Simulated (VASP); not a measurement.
Method: PBEsol GGA, VASP's PBE PAW potentials (set 64) (plane waves; VASP).

VASP input:

**POSCAR**
```
NbC
1
    0.0000000000     2.2236091534     2.2236091534
    2.2236091534     0.0000000000     2.2236091534
    2.2236091534     2.2236091534     0.0000000000
Nb C
1 1
Direct
  0.0000000000   0.0000000000   0.0000000000
  0.5000000000   0.5000000000   0.5000000000
```

**INCAR**
```
SYSTEM = NbC
PREC = Accurate
ENCUT = 520
EDIFF = 1E-7
NELM = 100
ALGO = Normal
LREAL = .FALSE.
LASPH = .TRUE.
ISMEAR = -5
GGA = PS
LMAXMIX = 4
LWAVE = .FALSE.
LCHARG = .TRUE.
LORBIT = 11
NEDOS = 601
ISIF = 2
```

### KPOINTS
```
Automatic mesh
0
Gamma
16 16 16
0 0 0
```

POTCAR, in this order: Nb_sv C (PBE.64 set). Program: vasp_std.

Task: What does the run give for the energy per atom (σ→0), band gap (on the k-mesh)?

Result: 
```
Quantity                                                    Result
------------------------  ----------------------------------------
energy per atom (σ→0)                          -1054.5 kJ/mol-atom
band gap (on the k-mesh)  none (metal, semimetal or under 0.01 eV)
```

File OSZICAR:
```
...
DAV:   8    -0.218588269730E+02    0.89784E-02   -0.12205E-01  4288   0.350E+00    0.487E-01
DAV:   9    -0.218572517991E+02    0.15752E-02   -0.23335E-02  5188   0.111E+00    0.300E-01
DAV:  10    -0.218573044796E+02   -0.52680E-04   -0.12461E-03  4644   0.461E-01    0.831E-02
DAV:  11    -0.218572085383E+02    0.95941E-04   -0.45516E-04  5008   0.162E-01    0.269E-02
DAV:  12    -0.218572152051E+02   -0.66667E-05   -0.25716E-05  5300   0.708E-02    0.566E-03
DAV:  13    -0.218572116936E+02    0.35115E-05   -0.19692E-06  4904   0.124E-02    0.295E-03
DAV:  14    -0.218572116031E+02    0.90525E-07   -0.32820E-07  3832   0.932E-03
   1 F= -.21857212E+02 E0= -.21857212E+02  d E =0.000000E+00
```

The structure was generated: NbC was put into the rock salt type (Fm-3m), which need not be its known phase. It was relaxed first, which changed the volume by -37 %. The electron count is odd and the run is not spin-polarised, which forces a metal.
